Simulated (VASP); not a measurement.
# Mg11Cd5O16 (P1) in VASP: single point with PBEsol

Aim: the single point of Mg11Cd5O16 with PBEsol.

All numbers are computed with VASP 6.6.1; they aren't measurements. Logs are shortened: lines on timing, memory, paths and dates and some standing lists are left out, and cuts for length are marked.

## Step 1: The cell of the first run

The typed cell holds 64 atoms: a = 8.793 Å, b = 8.793 Å, c = 8.793 Å, α = 90.00°, β = 90.00°, γ = 90.00°.

## Step 2: Single point, PBEsol

File INCAR:

```
ALGO     = Normal         # electronic algorithm
EDIFF    = 1E-6           # SCF threshold, eV
ENCUT    = 520            # plane-wave cutoff, eV
GGA      = PS             # functional
ISIF     = 2              # what is computed and relaxed
ISMEAR   = -1             # smearing method
ISYM     = 0            
LASPH    = T              # aspherical terms in the spheres
LCHARG   = F              # write CHGCAR
LREAL    = Auto         
LWAVE    = F              # write WAVECAR
NBANDS   = 216            # bands
NELM     = 80             # most SCF steps
PREC     = Accurate       # precision mode
SIGMA    = 0.05           # smearing width, eV
```

File KPOINTS:

```
Automatic mesh
0
Gamma
  1 1 1
  0.25 0.25 0.25
```

File POSCAR:

```
Mg11Cd5O16
1.0
    8.7925003638      0.0000000000      0.0000000000
    0.0000000000      8.7925003638      0.0000000000
    0.0000000000      0.0000000000      8.7925003638
O Mg Cd
32 22 10
Direct
    0.2493260000      0.0168620000      0.0014510000
    0.2351090000      0.9852000000      0.4998560000
    0.2524410000      0.4916130000      0.0007580000
    0.2634330000      0.5093070000      0.5014510000
    0.7508350000      0.0041350000      0.0120010000
    0.7585110000      0.9982090000      0.4866200000
    0.7484970000      0.4995100000      0.0013730000
    0.7392390000      0.5006000000      0.4974740000
    0.9955510000      0.2488800000      0.0136010000
    0.9863810000      0.2340300000      0.4827450000
    0.9871270000      0.7525740000      0.0046320000
    0.9949460000      0.7592950000      0.4944600000
    0.5049930000      0.2522850000      0.0152190000
    0.5127800000      0.2610780000      0.4827980000
    0.5135740000      0.7516860000      0.0154280000
    0.5032800000      0.7401390000      0.4848160000
    0.9871510000      0.9965350000      0.2457190000
    0.9977010000      0.9841790000      0.7563590000
    0.9979530000      0.5012160000      0.2380420000
    0.0000500000      0.5123620000      0.7654650000
    0.5131260000      0.0004800000      0.2392550000
    0.4997700000      0.9998840000      0.7699930000
    0.5015430000      0.5013770000      0.2463030000
    0.4999270000      0.5026580000      0.7565370000
    0.2492650000      0.2660470000      0.2404300000
    0.2482610000      0.2689970000      0.7631480000
    0.2468120000      0.7351250000      0.2611270000
    0.2339380000      0.7340870000      0.7356590000
    0.7505860000      0.2558650000      0.2489950000
    0.7513650000      0.2672140000      0.7472600000
    0.7514860000      0.7451720000      0.2511540000
    0.7615280000      0.7355680000      0.7460370000
    0.9929580000      0.0003760000      0.0058230000
    0.9938390000      0.9946350000      0.4911760000
    0.9966600000      0.5004880000      0.0024120000
    0.5067360000      0.0044160000      0.0081680000
    0.5030320000      0.4988900000      0.0048670000
    0.5019910000      0.5022740000      0.4932970000
    0.2495930000      0.2556230000      0.0050690000
    0.2452020000      0.7443340000      0.4972090000
    0.7502640000      0.2538750000      0.0079690000
    0.7499310000      0.2541140000      0.4912890000
    0.7511780000      0.7474550000      0.0055560000
    0.7519050000      0.7458320000      0.4945830000
    0.2519070000      0.5009840000      0.2465120000
    0.2496500000      0.5031630000      0.7544630000
    0.7511560000      0.9996610000      0.2482480000
    0.7489580000      0.5008880000      0.2474940000
    0.7498150000      0.5026970000      0.7533250000
    0.9949320000      0.2516990000      0.2461570000
    0.9948460000      0.7481870000      0.2488780000
    0.9965750000      0.7472610000      0.7509090000
    0.5051410000      0.2565250000      0.2467450000
    0.5054690000      0.7453210000      0.2495950000
    0.9993510000      0.5004740000      0.5002120000
    0.5012670000      0.9990450000      0.4960580000
    0.2491620000      0.2521390000      0.4976740000
    0.2489620000      0.7499520000      0.0006570000
    0.2488690000      0.0000460000      0.2492680000
    0.2464640000      0.9984470000      0.7514290000
    0.7511230000      0.9988860000      0.7500210000
    0.9988760000      0.2499120000      0.7521560000
    0.5007400000      0.2538020000      0.7522680000
    0.5000730000      0.7483920000      0.7494640000
```

Potentials or basis: VASP PAW PBE potentials, release 64 (O, Mg, Cd).

Started as:

```console
$ cat potpaw_PBE.64/O/POTCAR potpaw_PBE.64/Mg/POTCAR potpaw_PBE.64/Cd/POTCAR > POTCAR
$ mpirun -np 1 vasp_std > vasp.out
```

OUTCAR:

```text
EDIFF = 1E-6
   ENCUT = 520
   GGA = PS
   ISIF = 2
   ISMEAR = -1
   ISYM = 0
   LASPH = T
   LREAL = Auto
   NELM = 80
   PREC = Accurate

 ion  position               nearest neighbor table
   1  0.249  0.017  0.001-  39 2.10  59 2.18  60 2.20  33 2.26  36 2.27  58 2.35
   2  0.235  0.985  0.500-  40 2.12  34 2.12  59 2.21  60 2.22  56 2.34  57 2.35
   3  0.252  0.492  0.001-  39 2.08  45 2.16  46 2.17  37 2.20  35 2.25  58 2.27
   4  0.263  0.509  0.501-  40 2.07  38 2.10  46 2.23  45 2.25  57 2.26  55 2.32
   5  0.751  0.004  0.012-  47 2.08  33 2.13  36 2.15  41 2.20  43 2.26  61 2.30
   6  0.759  0.998  0.487-  34 2.07  47 2.10  44 2.22  42 2.25  56 2.26  61 2.32
[... 73 lines left out ...]
                            54 3.11  42 3.13  61 3.13  44 3.13  64 3.13  57 3.14  53 3.15  60 3.17
  57  0.249  0.252  0.498-   4 2.26  25 2.27  10 2.32  14 2.32  26 2.34   2 2.35  55 3.10  45 3.11
                            59 3.11  38 3.13  62 3.14  56 3.14  50 3.14  63 3.15  53 3.15  60 3.16
  58  0.249  0.750  0.001-   3 2.27  27 2.29  11 2.30  15 2.33  28 2.34   1 2.35  46 3.07  45 3.08
                            60 3.09  59 3.10  35 3.12  52 3.12  64 3.12  51 3.12  37 3.14  54 3.14
  59  0.249  0.000  0.249-   1 2.18   2 2.21  17 2.30  21 2.33  27 2.33  25 2.34  34 3.09  58 3.10
                            56 3.10  36 3.10  33 3.11  39 3.11  57 3.11  40 3.13  50 3.14  51 3.15
  60  0.246  0.998  0.751-  18 2.19   1 2.20   2 2.22  22 2.23  28 2.33  26 2.38  58 3.09  62 3.10
                            52 3.12  64 3.13  57 3.16  33 3.16  40 3.16  63 3.17  56 3.17  39 3.18
  61  0.751  0.999  0.750-  18 2.17  22 2.22   5 2.30   6 2.32  32 2.32  30 2.36  52 3.09  33 3.10
                            62 3.10  64 3.12  34 3.12  36 3.13  56 3.13  63 3.14  43 3.15  44 3.16
  62  0.999  0.250  0.752-  30 2.18  26 2.20   9 2.30  20 2.31  18 2.34  10 2.38  61 3.10  60 3.10
                            35 3.11  49 3.12  55 3.12  33 3.13  39 3.13  46 3.13  41 3.14  57 3.14
  63  0.501  0.254  0.752-  24 2.19  30 2.21  26 2.23  22 2.24  13 2.31  14 2.37  37 3.09  49 3.10
                            46 3.11  39 3.13  41 3.14  61 3.14  36 3.14  57 3.15  38 3.16  60 3.17
  64  0.500  0.748  0.749-  24 2.16  22 2.22  32 2.30  16 2.33  15 2.34  28 2.35  49 3.08  46 3.08
                            61 3.12  58 3.12  38 3.12  60 3.13  56 3.13  37 3.14  44 3.15  40 3.15

IMPORTANT INFORMATION: All symmetrisations will be switched off!
NOSYMM: (Re-)initialisation of all symmetry stuff for point group C_1.

----------------------------------------------------------------------------------------

                                     Primitive cell

  volume of cell :     679.7312

  direct lattice vectors                    reciprocal lattice vectors
     8.792500364  0.000000000  0.000000000     0.113733291  0.000000000  0.000000000
     0.000000000  8.792500364  0.000000000     0.000000000  0.113733291  0.000000000
     0.000000000  0.000000000  8.792500364     0.000000000  0.000000000  0.113733291

  length of vectors
     8.792500364  8.792500364  8.792500364     0.113733291  0.113733291  0.113733291

  position of ions in fractional coordinates (direct lattice)
     0.249326000  0.016862000  0.001451000
     0.235109000  0.985200000  0.499856000
     0.252441000  0.491613000  0.000758000
     0.263433000  0.509307000  0.501451000
     0.750835000  0.004135000  0.012001000
     0.758511000  0.998209000  0.486620000
[... 56 lines left out ...]
     0.500740000  0.253802000  0.752268000
     0.500073000  0.748392000  0.749464000

  ion indices of the primitive-cell ions
   primitive index   ion index
                 1           1
                 2           2
                 3           3
                 4           4
                 5           5
                 6           6
[... 56 lines left out ...]
                63          63
                64          64

----------------------------------------------------------------------------------------

 KPOINTS: Automatic mesh

Automatic generation of k-mesh.
 Grid dimensions read from file:
 generate k-points for:    1    1    1

 Generating k-lattice:

  Cartesian coordinates                     Fractional coordinates (reciprocal lattice)
     0.113733291  0.000000000  0.000000000     1.000000000  0.000000000  0.000000000
     0.000000000  0.113733291  0.000000000     0.000000000  1.000000000  0.000000000
     0.000000000  0.000000000  0.113733291     0.000000000  0.000000000  1.000000000

  Length of vectors
     0.113733291  0.113733291  0.113733291

  Shift w.r.t. Gamma in fractional coordinates (k-lattice)
     0.250000000  0.250000000  0.250000000

 Subroutine IBZKPT returns following result:
 ===========================================

 Found      4 irreducible k-points:

 Following reciprocal coordinates:
            Coordinates               Weight
  0.250000  0.250000  0.250000      2.000000
 -0.250000  0.250000  0.250000      2.000000
 -0.250000 -0.250000  0.250000      2.000000
  0.250000 -0.250000  0.250000      2.000000
   k-points           NKPTS =      4   k-points in BZ     NKDIM =      4   number of bands    NBANDS=    216
   number of dos      NEDOS =    301   number of ions     NIONS =     64
   total plane-waves  NPLWV = 343000
   dimension x,y,z NGX =    70 NGY =   70 NGZ =   70
   dimension x,y,z NGXF=   140 NGYF=  140 NGZF=  140
   ions per type =              32  22  10
   NGX,Y,Z   is equivalent  to a cutoff of  13.24, 13.24, 13.24 a.u.
   NGXF,Y,Z  is equivalent  to a cutoff of  26.47, 26.47, 26.47 a.u.
 SYSTEM =  unknown system
   PREC   = accura    normal or accurate (medium, high low for compatibility)
   ISTART =      0    job   : 0-new  1-cont  2-samecut
   ICHARG =      2    charge: 1-file 2-atom 10-const
   ISPIN  =      1    spin polarized calculation?
   LNONCOLLINEAR =      F non collinear calculations
   LSORBIT =      F    spin-orbit coupling
   LASPH  =      T    aspherical Exc in radial PAW
   ENCUT  =  520.0 eV  38.22 Ry    6.18 a.u.  16.35 16.35 16.35*2*pi/ulx,y,z
   NELM   =     80;   NELMIN=  2; NELMDL= -5     # of ELM steps
   EDIFF  = 0.1E-05   stopping-criterion for ELM
   LREAL  =      T    real-space projection
   EDIFFG = 0.1E-04   stopping-criterion for IOM
   NSW    =      0    number of steps for IOM
   IBRION =     -1    ionic relax: 0-MD 1-quasi-New 2-CG
   NFREE  =      0    steps in history (QN), initial steepest desc. (CG)
   ISIF   =      2    stress and relaxation
   ISYM   =      0    0-nonsym 1-usesym 2-fastsym
   POTIM  = 0.5000    time-step for ionic-motion
   TEBEG  =    0.0;   TEEND  =   0.0 temperature during run
   PSTRESS=    0.0 pullay stress
   NELECT =     356.0000    total number of electrons
   NUPDOWN=      -1.0000    fix difference up-down
   EMIN   =  10.00;   EMAX   =-10.00  energy-range for DOS
   EFERMI =   0.00;   METHOD = LEGACY
   ISMEAR =    -1;   SIGMA  =   0.05  broadening in eV -4-tet -1-fermi 0-gaus
   EFERMI_NEDOS =   21; number of points for ismear=-14 and -15
   IALGO  =     38    algorithm
   IMIX   =      4    mixing-type and parameters
     AMIX     =   0.40;   BMIX     =  1.00
     AMIX_MAG =   1.60;   BMIX_MAG =  1.00
  volume/ion in A,a.u.               =      10.62        71.67
  Fermi-wavevector in a.u.,A,eV,Ry     =   1.319611  2.493702 23.692803  1.741372
  Thomas-Fermi vector in A             =   2.449496
   LORBIT       =      0    0 simple, 1 ext, 2 COOP (PROOUT), +10 PAW based schemes
   GGA     = PS    functional components
   LHFCALC =     F    Hartree Fock is set to
   AEXX    =    0.0000 exact exchange contribution
   IVDW    =     0    specifies the selected vdW correction
   LEPSILON=     F    determine dielectric tensor
   LRPA    =     F    only Hartree local field effects (RPA)
 non-spin polarized calculation
  energy-cutoff  :      520.00
  volume of cell :      679.73
 maximum number of plane-waves:     18331
 NGX is ok and might be reduce to    70
   NGX = 33   NGY = 33   NGZ = 33

 number of electron     356.0000016 magnetization

 Free energy of the ion-electron system (eV)
  ---------------------------------------------------
  ext. energy  EPLUGINS =         0.00000000
  ---------------------------------------------------
  free energy    TOTEN  =      -355.79991599 eV

  energy without entropy =     -355.79991599  energy(sigma->0) =     -355.79991599

 E-fermi :   4.1484     XC(G=0): -11.4833

 val. band max:        2.9125283324   @ k =   0.2500   0.2500   0.2500
 cond. band min:       5.5483334093   @ k =   0.2500  -0.2500   0.2500
 fundamental gap:      2.6358050769
 Fermi energy:         4.1483599438

 k-point     1 :       0.2500    0.2500    0.2500
  band No.  band energies     occupation
      1     -14.6128      2.00000
      2     -14.3678      2.00000
      3     -14.2533      2.00000
      4     -14.1972      2.00000
      5     -14.0845      2.00000
      6     -14.0092      2.00000
[... 761 lines left out ...]
    189       8.9749      0.00000
    190       9.0156      0.00000
 [bands above 190 left out]

------------------------ aborting loop because EDIFF is reached ----------------------------------------

  FORCE on cell =-STRESS in cart. coord.  units (eV):
  Direction    XX          YY          ZZ          XY          YZ          ZX
  --------------------------------------------------------------------------------------
  -------------------------------------------------------------------------------------
  Total        2.1270609      1.6533257      1.9403462      1.1234323      0.8894134      0.1400133
  in kB        5.0136419      3.8970127      4.5735415      2.6480142      2.0964140      0.3300218
  external PRESSURE =       4.4947320 kB  Pullay stress =       0.0000000 kB

 VOLUME and BASIS-vectors are now :
 -----------------------------------------------------------------------------
  energy-cutoff  :      520.00
  volume of cell :      679.73
      direct lattice vectors                 reciprocal lattice vectors
     8.792500364  0.000000000  0.000000000     0.113733291  0.000000000  0.000000000
     0.000000000  8.792500364  0.000000000     0.000000000  0.113733291  0.000000000
     0.000000000  0.000000000  8.792500364     0.000000000  0.000000000  0.113733291

 POSITION                                       TOTAL-FORCE (eV/Angst)
 -----------------------------------------------------------------------------------
      2.19220      0.14826      0.01276        -0.012349      0.072660     -0.026147
      2.06720      8.66237      4.39498        -0.058916     -0.059935      0.029587
      2.21959      4.32251      0.00666         0.012095     -0.081105      0.004088
      2.31623      4.47808      4.40901         0.059206      0.071808     -0.013951
      6.60172      0.03636      0.10552        -0.022761     -0.004541      0.058114
      6.66921      8.77675      4.27861         0.099128      0.001269     -0.066577
[... 56 lines left out ...]
      4.40276      2.23155      6.61432        -0.005597     -0.009256     -0.010284
      4.39689      6.58024      6.58966        -0.008398      0.008577     -0.006170
 -----------------------------------------------------------------------------------
    total drift:                                0.002474      0.004025      0.013269

  FREE ENERGIE OF THE ION-ELECTRON SYSTEM (eV)
  ---------------------------------------------------
  free  energy   TOTEN  =      -355.7999159935 eV

  energy  without entropy=     -355.7999159934  energy(sigma->0) =     -355.79991599
```

It took 32 min on 1 thread of AMD EPYC 7R43 (Zen 3), shared host; peak memory 0.87 GiB.

What came out:

```
Free energy            : -355.7999 eV
Pressure               : 0.4 GPa
Largest force          : 0.123 eV/Å
Band gap on the k mesh : 2.64 eV (least direct gap 2.64 eV)
```

Forces on the atoms (eV/Å):
```
O   -0.012  0.073 -0.026
O   -0.059 -0.060  0.030
O    0.012 -0.081  0.004
O    0.059  0.072 -0.014
O   -0.023 -0.005  0.058
O    0.099  0.001 -0.067
O   -0.001  0.000  0.004
O   -0.073  0.008  0.010
O   -0.007 -0.008  0.069
O   -0.043 -0.050 -0.033
O   -0.070  0.012  0.001
O   -0.011  0.085 -0.009
O   -0.012 -0.018  0.060
O    0.072  0.070 -0.069
O    0.050 -0.014  0.050
O    0.015 -0.064 -0.055
O   -0.060  0.014  0.016
O    0.029 -0.072  0.018
O    0.012  0.006 -0.068
O   -0.023  0.057  0.057
O    0.069 -0.003 -0.102
O   -0.020  0.000  0.068
O    0.003  0.002 -0.001
O   -0.009 -0.020  0.006
O   -0.003  0.069 -0.097
O   -0.012  0.055  0.054
O    0.005 -0.072  0.096
O   -0.039 -0.038 -0.049
O   -0.002  0.005  0.004
O   -0.022  0.060 -0.020
O   -0.003 -0.006 -0.001
O    0.091 -0.080  0.000
Mg  -0.009  0.001  0.008
Mg  -0.008 -0.011 -0.015
Mg  -0.006  0.001  0.006
Mg   0.012  0.009  0.013
Mg   0.003 -0.004  0.007
Mg   0.008  0.007 -0.009
Mg   0.004  0.008  0.011
Mg  -0.004 -0.006 -0.009
Mg  -0.002  0.002  0.015
Mg  -0.001  0.004 -0.011
Mg   0.006 -0.004  0.009
Mg   0.006 -0.004 -0.010
Mg   0.002  0.002 -0.004
Mg   0.004  0.004  0.004
Mg   0.003 -0.001 -0.004
Mg  -0.005  0.001 -0.004
Mg   0.001  0.002  0.002
Mg  -0.008 -0.003 -0.008
Mg  -0.009  0.001  0.002
Mg  -0.007 -0.002 -0.002
Mg   0.011  0.006 -0.010
Mg   0.008 -0.008  0.004
Cd   0.007 -0.009  0.008
Cd  -0.017  0.006  0.028
Cd   0.000 -0.016  0.013
Cd   0.002  0.011 -0.010
Cd   0.003  0.000  0.009
Cd   0.008  0.006 -0.008
Cd  -0.010  0.009 -0.007
Cd   0.002 -0.011 -0.010
Cd  -0.006 -0.009 -0.010
Cd  -0.008  0.009 -0.006
```

Stress tensor (GPa, compression positive):
```
0.50 0.26 0.03
0.26 0.39 0.21
0.03 0.21 0.46
```

Levels at points of the mesh, in eV from the valence-band top:
| k point | band 176 | band 177 | band 178 | band 179 | band 180 | band 181 |
| --- | --- | --- | --- | --- | --- | --- |
| (0.25, 0.25, 0.25) | -0.40 | -0.10 | 0.00 | 2.64 | 3.93 | 3.98 |

Caveat: the k points lie up to 0.71 Å⁻¹ apart; the PAW data sets were made with another functional, which shifts forces and pressure a little; a shifted mesh leaves out Γ, where band edges can lie.
